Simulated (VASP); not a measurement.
**SnSe: convergence with the plane-wave cutoff and precision settings**

A convergence test on SnSe: the plane-wave cutoff and precision settings. The series runs use PBE. The plane-wave cutoff tried: ENCUT = 140; ENCUT = 180; ENCUT = 220; ENCUT = 240; ENCUT = 280; ENCUT = 310; ENCUT = 390; ENCUT = 480. The precision settings tried: PREC = Low; PREC = Medium; PREC = Normal; PREC = Single; PREC = Accurate; LREAL = Auto; ADDGRID = .TRUE.; LASPH = .TRUE.. The start is a computed cell from the Materials Project.

Method: PBE; plane waves and PAW (Sn_d, Se), in VASP 6.6.1.

## Step 1: Starting point

It takes space group Pnma (No. 62, orthorhombic). The conventional cell has a = 11.664 Å, b = 4.126 Å, c = 4.701 Å, α = 90.00°, β = 90.00°, γ = 90.00°. Sn has 3 Se at 2.77 Å nearest. Se has 3 Sn at 2.77 Å nearest. Farther neighbours and most contacts between anions are not listed.

## Step 2: Plane-wave cutoff: ENCUT = 140

The basis grows with ENCUT, and energy and stress both move with it. PBE, the usual starting point, adds the gradient of the density.

Contents of INCAR:

```
SYSTEM = SnSe
PREC = Accurate
ENCUT = 140
EDIFF = 1E-06
NELM = 100
ISMEAR = -1
SIGMA = 0.05
LREAL = .FALSE.
ALGO = Normal
GGA = PE
NBANDS = 49
LORBIT = 11
LWAVE = .FALSE.
LCHARG = .FALSE.
KPAR = 4
NCORE = 2
ISIF = 2
```

Contents of POSCAR:

```
SnSe
1.0
   11.6644585000      0.0000000000      0.0000000000
    0.0000000000      4.1262509500      0.0000000000
    0.0000000000      0.0000000000      4.7009074500
Sn Se
4 4
Direct
    0.6187868500      0.7500000000      0.3765543000
    0.8812131500      0.2500000000      0.8765543000
    0.3812131500      0.2500000000      0.6234457000
    0.1187868500      0.7500000000      0.1234457000
    0.1485530300      0.2500000000      0.5091818000
    0.6485530300      0.2500000000      0.9908182000
    0.3514469700      0.7500000000      0.0091818000
    0.8514469700      0.7500000000      0.4908182000
```

Contents of KPOINTS:

```
Automatic mesh
0
Gamma
2 6 5
0 0 0
```

Potentials, in the order of the species: Sn_d and Se (PBE family, release 64).

The run is started by

```
> mpirun -np 8 vasp_std
```

The program printed:

```text
[banner, memory and clock lines left out]
running    8 mpi-ranks, on    1 nodes
 distrk:  each k-point on    2 cores,    4 groups
 distr:  one band on    2 cores,    1 groups

 POSCAR found type information on POSCAR SnSe
 POSCAR found :  2 types and       8 ions
 LDA part: xc-table for (Slater+PW92), standard interpolation
 POSCAR, INCAR and KPOINTS ok, starting setup
 FFT: planning ... GRIDC
 FFT: planning ... GRID_SOFT
 FFT: planning ... GRID
 WAVECAR not read
 entering main loop
       N       E                     dE             d eps       ncg     rms          rms(c)
DAV:   1     0.373886116723E+03    0.37389E+03   -0.21331E+04  2937   0.622E+02
DAV:   2     0.139326616900E+02   -0.35995E+03   -0.34805E+03  2733   0.220E+02
DAV:   3    -0.699403283986E+01   -0.20927E+02   -0.20625E+02  2725   0.518E+01
DAV:   4    -0.732329711979E+01   -0.32926E+00   -0.32787E+00  2635   0.580E+00
DAV:   5    -0.732877024078E+01   -0.54731E-02   -0.54681E-02  2727   0.599E-01    0.154E+01
DAV:   6    -0.383168895614E+01    0.34971E+01   -0.65911E+00  2782   0.146E+01    0.831E+00
DAV:   7    -0.349302157804E+01    0.33867E+00   -0.30620E+00  2558   0.894E+00    0.215E+00
DAV:   8    -0.348898744066E+01    0.40341E-02   -0.14870E-01  2768   0.161E+00    0.632E-01
DAV:   9    -0.348706987654E+01    0.19176E-02   -0.22000E-02  2599   0.604E-01    0.120E-01
DAV:  10    -0.348706054816E+01    0.93284E-05   -0.14619E-03  2656   0.185E-01    0.537E-02
DAV:  11    -0.348709661928E+01   -0.36071E-04   -0.14634E-04  2619   0.494E-02    0.291E-02
DAV:  12    -0.348708833245E+01    0.82868E-05   -0.42718E-05  2769   0.307E-02    0.809E-03
DAV:  13    -0.348709040634E+01   -0.20739E-05   -0.58405E-06  2132   0.108E-02    0.400E-03
DAV:  14    -0.348709062934E+01   -0.22299E-06   -0.50992E-07  1436   0.273E-03
   1 F= -.34870906E+01 E0= -.34870795E+01  d E =-.223006E-04
```

Wall time 3.2 s (8 MPI ranks of Intel Xeon 6975P-C (Granite Rapids), shared host); peak memory 1.1 GiB; 20 s of CPU time.

Lines that name or quote the potential files are left out of all logs, and their timing lines are given in words.

From OUTCAR (step 2):

```text
ion  position               nearest neighbor table
   1  0.619  0.750  0.377-   8 2.77   6 2.77   6 2.77   3 3.64   3 3.64
   2  0.881  0.250  0.877-   6 2.77   8 2.77   8 2.77   4 3.64   4 3.64
   3  0.381  0.250  0.623-   5 2.77   7 2.77   7 2.77   1 3.64   1 3.64
   4  0.119  0.750  0.123-   7 2.77   5 2.77   5 2.77   2 3.64   2 3.64
   5  0.149  0.250  0.509-   3 2.77   4 2.77   4 2.77
   6  0.649  0.250  0.991-   2 2.77   1 2.77   1 2.77
   7  0.351  0.750  0.009-   4 2.77   3 2.77   3 2.77
   8  0.851  0.750  0.491-   1 2.77   2 2.77   2 2.77

  LATTYP: Found a simple orthorhombic cell.
 ALAT       =     4.1262509500
 B/A-ratio  =     1.1392684320
 C/A-ratio  =     2.8268902307

 Subroutine GETGRP returns: Found  8 space group operations
 (whereof  2 operations were pure point group operations)

The static configuration has the point symmetry S_2 .
 The point group associated with its full space group is D_2h.

 Found     24 irreducible k-points:

   k-points           NKPTS =     24   k-points in BZ     NKDIM =     24   number of bands    NBANDS=     49

   dimension x,y,z NGX =    48 NGY =   16 NGZ =   18
   dimension x,y,z NGXF=    96 NGYF=   32 NGZF=   36

   ENCUT  =  140.0 eV  10.29 Ry    3.21 a.u.  11.25  3.98  4.54*2*pi/ulx,y,z

   NELECT =      80.0000    total number of electrons

 k-points in reciprocal lattice and weights: Automatic mesh
   0.00000000  0.00000000  0.00000000       0.017
   0.50000000  0.00000000  0.00000000       0.017
   0.00000000  0.16666667  0.00000000       0.033
   0.50000000  0.16666667  0.00000000       0.033
   0.00000000  0.33333333  0.00000000       0.033
   0.50000000  0.33333333  0.00000000       0.033
   0.00000000  0.50000000  0.00000000       0.017
   0.50000000  0.50000000  0.00000000       0.017
   0.00000000  0.00000000  0.20000000       0.033
[...]
0.00000000  0.50000000  0.40000000       0.033
   0.50000000  0.50000000  0.40000000       0.033

 average (electrostatic) potential at core
       1-105.0387       2-105.0387       3-105.0387       4-105.0387       5 -53.4619
       6 -53.4619       7 -53.4619       8 -53.4619

 E-fermi :   5.0268

 k-point     1 :       0.0000    0.0000    0.0000
  band No.  band energies     occupation
    ...
     36       3.0551      2.00000
     37       3.4338      2.00000
     38       3.8672      2.00000
     39       4.0629      2.00000
     40       4.5224      1.99992
     41       5.6794      0.00000
     42       7.2809      0.00000
     43       7.4620      0.00000
     44       7.5094      0.00000
     45       7.7538      0.00000
    ...

 k-point     2 :       0.5000    0.0000    0.0000
  band No.  band energies     occupation
    ...
     36       2.9315      2.00000
     37       3.2081      2.00000
     38       3.2081      2.00000
     39       4.3420      2.00000
     40       4.3420      2.00000
     41       7.1365      0.00000
     42       7.1365      0.00000
     43       7.2208      0.00000
     44       7.2208      0.00000
     45       8.3282      0.00000
    ...

 k-point     3 :       0.0000    0.1667    0.0000
  band No.  band energies     occupation
    ...
     36       3.1019      2.00000
     37       3.1809      2.00000
     38       4.0856      2.00000
     39       4.1380      2.00000
     40       4.3597      2.00000
     41       5.8515      0.00000
     42       6.6308      0.00000
     43       7.3529      0.00000
     44       7.7148      0.00000
     45       7.8143      0.00000
    ...

  Total     -266.5625927   -267.4625819   -267.6492518      0.0000000      0.0000000      0.0000000
  in kB    -1887.5908593  -1893.9638892  -1895.2857415      0.0000000      0.0000000      0.0000000
  external PRESSURE =   -1892.2801633 kB  Pullay stress =       0.0000000 kB

  energy-cutoff  :      140.00
  volume of cell :      226.26
      direct lattice vectors                 reciprocal lattice vectors
    11.664458500  0.000000000  0.000000000     0.085730512  0.000000000  0.000000000
     0.000000000  4.126250950  0.000000000     0.000000000  0.242350747  0.000000000
     0.000000000  0.000000000  4.700907450     0.000000000  0.000000000  0.212724886

 POSITION                                       TOTAL-FORCE (eV/Angst)
 -----------------------------------------------------------------------------------
      7.21781      3.09469      1.77015         0.152634     -0.000000     -0.156734
     10.27887      1.03156      4.12060        -0.152634     -0.000000     -0.156734
      4.44664      1.03156      2.93076        -0.152634      0.000000      0.156734
      1.38558      3.09469      0.58031         0.152634      0.000000      0.156734
      1.73279      1.03156      2.39362        -0.068643     -0.000000      0.117248
      7.56502      1.03156      4.65774        -0.068643     -0.000000     -0.117248
      4.09944      3.09469      0.04316         0.068643     -0.000000      0.117248
      9.93167      3.09469      2.30729         0.068643     -0.000000     -0.117248
 -----------------------------------------------------------------------------------
    total drift:                               -0.000000      0.000000      0.000000

  FREE ENERGIE OF THE ION-ELECTRON SYSTEM (eV)
  ---------------------------------------------------
  free  energy   TOTEN  =        -3.4870906293 eV

  energy  without entropy=       -3.4870683287  energy(sigma->0) =       -3.48707948

 total charge
# of ion       s       p       d       tot
------------------------------------------
    1        1.331   0.809  10.286  12.426
    2        1.331   0.809  10.286  12.426
    3        1.331   0.809  10.286  12.426
    4        1.331   0.809  10.286  12.426
    5        1.502   2.480   0.023   4.004
    6        1.502   2.480   0.023   4.004
    7        1.502   2.480   0.023   4.004
    8        1.502   2.480   0.023   4.004
--------------------------------------------------
tot         11.329  13.156  41.234  65.719

[... 3 further parts left out ...]
```

The gap is read on the k-mesh alone, so it is an upper bound where the band edges lie off the mesh. Spin-orbit coupling is off here; with elements this heavy it splits and shifts levels by tenths of an eV or more.

This step gave:

```yaml
electronic_steps: 14
electrons: 80
bands: 49
irreducible_k_points: 24
symmetry_operations: 8
free_energy_toten: -3.487 eV
fermi_energy: 5.027 eV
pressure: -189.2 GPa
metallic: no
valence_top_at_k: 0, 0, 0.4
conduction_bottom_at_k: 0, 0.3333, 0
least_direct_gap_at_k: 0, 0.3333, 0
gap_on_the_k_mesh: 0.8587 eV
least_direct_gap_on_the_k_mesh: 1.151 eV
```

The series starts at -0.4359 eV an atom and -189.23 GPa, after 14 cycles in 3.2 s.

## Step 3: Plane-wave cutoff: ENCUT = 180

Edit INCAR of step 2 so:

```diff
@@ -2,3 +2,3 @@
 PREC = Accurate
-ENCUT = 140
+ENCUT = 180
 EDIFF = 1E-06
```

POSCAR is that of step 2.

KPOINTS is that of step 2.

The run is started by

```
> mpirun -np 8 vasp_std
```

The program printed:

```text
[... set-up lines as in an earlier step ...]
 entering main loop
       N       E                     dE             d eps       ncg     rms          rms(c)
DAV:   1     0.485138999903E+03    0.48514E+03   -0.22876E+04  2520   0.896E+02
DAV:   2     0.163387440897E+02   -0.46880E+03   -0.45146E+03  2602   0.284E+02
DAV:   3    -0.304889889995E+02   -0.46828E+02   -0.45346E+02  2763   0.939E+01
DAV:   4    -0.318289815028E+02   -0.13400E+01   -0.13276E+01  2670   0.158E+01
[...]
DAV:  12    -0.309906918828E+02    0.15212E-04   -0.39534E-05  2750   0.384E-02    0.687E-03
DAV:  13    -0.309906946527E+02   -0.27699E-05   -0.62382E-06  2213   0.115E-02    0.140E-03
DAV:  14    -0.309906946714E+02   -0.18706E-07   -0.37000E-07  1484   0.331E-03
   1 F= -.30990695E+02 E0= -.30990682E+02  d E =-.244690E-04
```

It took 4 s on 8 MPI ranks; peak memory 1.2 GiB; 26 s of CPU time.

Parts of OUTCAR (step 3):

```text
  Total      -37.2305087    -37.2360790    -37.5446513      0.0000000      0.0000000      0.0000000
  in kB     -263.6377715   -263.6772163   -265.8622870      0.0000000      0.0000000      0.0000000
  external PRESSURE =    -264.3924249 kB  Pullay stress =       0.0000000 kB

 POSITION                                       TOTAL-FORCE (eV/Angst)
 -----------------------------------------------------------------------------------
      7.21781      3.09469      1.77015        -0.166893     -0.000000      0.169594
     10.27887      1.03156      4.12060         0.166893     -0.000000      0.169594
      4.44664      1.03156      2.93076         0.166893      0.000000     -0.169594
      1.38558      3.09469      0.58031        -0.166893      0.000000     -0.169594
      1.73279      1.03156      2.39362        -0.137752      0.000000      0.186605
      7.56502      1.03156      4.65774        -0.137752     -0.000000     -0.186605
      4.09944      3.09469      0.04316         0.137752     -0.000000      0.186605
      9.93167      3.09469      2.30729         0.137752     -0.000000     -0.186605
 -----------------------------------------------------------------------------------
    total drift:                               -0.000000      0.000000      0.000000

  FREE ENERGIE OF THE ION-ELECTRON SYSTEM (eV)
  ---------------------------------------------------
  free  energy   TOTEN  =       -30.9906946714 eV

  energy  without entropy=      -30.9906702024  energy(sigma->0) =      -30.99068244

[... 1 part as in an earlier step ...]

[... 2 further parts left out ...]
[key lines of the parts left out:]
E-fermi :   5.0915
```

Against the run before the energy moves by -3437.95 meV an atom and the pressure by +162.79 GPa, after 14 cycles in 4 s.

## Step 4: Plane-wave cutoff: ENCUT = 220

Edit INCAR of step 3 so:

```diff
@@ -2,3 +2,3 @@
 PREC = Accurate
-ENCUT = 180
+ENCUT = 220
 EDIFF = 1E-06
```

POSCAR is that of step 3.

KPOINTS is that of step 3.

The run is started by

```
> mpirun -np 8 vasp_std
```

The program printed:

```text
[... set-up lines as in an earlier step ...]
 entering main loop
       N       E                     dE             d eps       ncg     rms          rms(c)
DAV:   1     0.581797890655E+03    0.58180E+03   -0.24238E+04  2392   0.113E+03
DAV:   2     0.425304166660E+02   -0.53927E+03   -0.52056E+03  2515   0.341E+02
DAV:   3    -0.303835957376E+02   -0.72914E+02   -0.70089E+02  2843   0.129E+02
DAV:   4    -0.334174904253E+02   -0.30339E+01   -0.30044E+01  2698   0.271E+01
[...]
DAV:  12    -0.327174486872E+02    0.15201E-04   -0.41877E-05  2808   0.308E-02    0.750E-03
DAV:  13    -0.327174503280E+02   -0.16408E-05   -0.74922E-06  2256   0.110E-02    0.224E-03
DAV:  14    -0.327174504471E+02   -0.11917E-06   -0.51857E-07  1579   0.472E-03
   1 F= -.32717450E+02 E0= -.32717438E+02  d E =-.248950E-04
```

Elapsed: 5.4 s, on 8 MPI ranks; peak memory 1.3 GiB.

From OUTCAR (step 4):

```text
  Total       -2.2403813     -1.9223190     -2.5293859      0.0000000      0.0000000      0.0000000
  in kB      -15.8646539    -13.6123815    -17.9111619      0.0000000      0.0000000      0.0000000
  external PRESSURE =     -15.7960657 kB  Pullay stress =       0.0000000 kB

 POSITION                                       TOTAL-FORCE (eV/Angst)
 -----------------------------------------------------------------------------------
      7.21781      3.09469      1.77015        -0.153378      0.000000      0.160761
     10.27887      1.03156      4.12060         0.153378      0.000000      0.160761
      4.44664      1.03156      2.93076         0.153378     -0.000000     -0.160761
      1.38558      3.09469      0.58031        -0.153378      0.000000     -0.160761
      1.73279      1.03156      2.39362        -0.120068     -0.000000      0.175503
      7.56502      1.03156      4.65774        -0.120068     -0.000000     -0.175503
      4.09944      3.09469      0.04316         0.120068     -0.000000      0.175503
      9.93167      3.09469      2.30729         0.120068     -0.000000     -0.175503
 -----------------------------------------------------------------------------------
    total drift:                               -0.000000      0.000000      0.000000

  FREE ENERGIE OF THE ION-ELECTRON SYSTEM (eV)
  ---------------------------------------------------
  free  energy   TOTEN  =       -32.7174504471 eV

  energy  without entropy=      -32.7174255521  energy(sigma->0) =      -32.71743800

[... 1 part as in an earlier step ...]

[... 2 further parts left out ...]
[key lines of the parts left out:]
E-fermi :   5.0978
```

Against the run before the energy moves by -215.84 meV an atom and the pressure by +24.86 GPa, after 14 cycles in 5.4 s.

## Step 5: Plane-wave cutoff: ENCUT = 240

Edit INCAR of step 4 so:

```diff
@@ -2,3 +2,3 @@
 PREC = Accurate
-ENCUT = 220
+ENCUT = 240
 EDIFF = 1E-06
```

POSCAR is that of step 4.

KPOINTS is that of step 4.

The run is started by

```
> mpirun -np 8 vasp_std
```

The program printed:

```text
[... set-up lines as in an earlier step ...]
 entering main loop
       N       E                     dE             d eps       ncg     rms          rms(c)
DAV:   1     0.624095470347E+03    0.62410E+03   -0.25048E+04  2368   0.123E+03
DAV:   2     0.542195588884E+02   -0.56988E+03   -0.55271E+03  2465   0.368E+02
DAV:   3    -0.295235021675E+02   -0.83743E+02   -0.79990E+02  2875   0.142E+02
DAV:   4    -0.334730273147E+02   -0.39495E+01   -0.39040E+01  2706   0.317E+01
[...]
DAV:  12    -0.328040749438E+02    0.13456E-04   -0.39360E-05  2800   0.282E-02    0.727E-03
DAV:  13    -0.328040765837E+02   -0.16399E-05   -0.68088E-06  2223   0.112E-02    0.226E-03
DAV:  14    -0.328040766497E+02   -0.65958E-07   -0.49541E-07  1525   0.525E-03
   1 F= -.32804077E+02 E0= -.32804064E+02  d E =-.248610E-04
```

The job ended after 5.4 s (8 MPI ranks; peak memory 1.4 GiB).

Parts of OUTCAR (step 5):

```text
  Total        0.9407589      1.2256559      0.6016419      0.0000000     -0.0000000      0.0000000
  in kB        6.6617296      8.6791507      4.2603644      0.0000000     -0.0000000      0.0000000
  external PRESSURE =       6.5337483 kB  Pullay stress =       0.0000000 kB

 POSITION                                       TOTAL-FORCE (eV/Angst)
 -----------------------------------------------------------------------------------
      7.21781      3.09469      1.77015        -0.146546     -0.000000      0.157734
     10.27887      1.03156      4.12060         0.146546     -0.000000      0.157734
      4.44664      1.03156      2.93076         0.146546     -0.000000     -0.157734
      1.38558      3.09469      0.58031        -0.146546      0.000000     -0.157734
      1.73279      1.03156      2.39362        -0.119405     -0.000000      0.171615
      7.56502      1.03156      4.65774        -0.119405     -0.000000     -0.171615
      4.09944      3.09469      0.04316         0.119405      0.000000      0.171615
      9.93167      3.09469      2.30729         0.119405     -0.000000     -0.171615
 -----------------------------------------------------------------------------------
    total drift:                               -0.000000     -0.000000     -0.000000

  FREE ENERGIE OF THE ION-ELECTRON SYSTEM (eV)
  ---------------------------------------------------
  free  energy   TOTEN  =       -32.8040766497 eV

  energy  without entropy=      -32.8040517887  energy(sigma->0) =      -32.80406422

[... 1 part as in an earlier step ...]

[... 2 further parts left out ...]
[key lines of the parts left out:]
E-fermi :   5.0976
```

Against the run before the energy moves by -10.83 meV an atom and the pressure by +2.23 GPa, after 14 cycles in 5.4 s.

(Part 1 of 4 ends here.)

[Lines on the potential files, build, host, timing and source positions are cut from VASP's logs without a mark.]

[Logs are printed without paths, hosts, clocks, repeated set-up lines and the standing remarks that a program may print on its own settings, such as how far it seeks lower states.]

[Hosts, paths, dates, database ids (printed as entryN), source tags and the programs' standing remarks are cut or masked in the printed files.]

[A measured line is paired with the nearest computed mode of its activity, which favours agreement.]

[In band tables of VASP the shares of atoms and orbitals are scaled to a sum of 1 inside the atoms' spheres.]
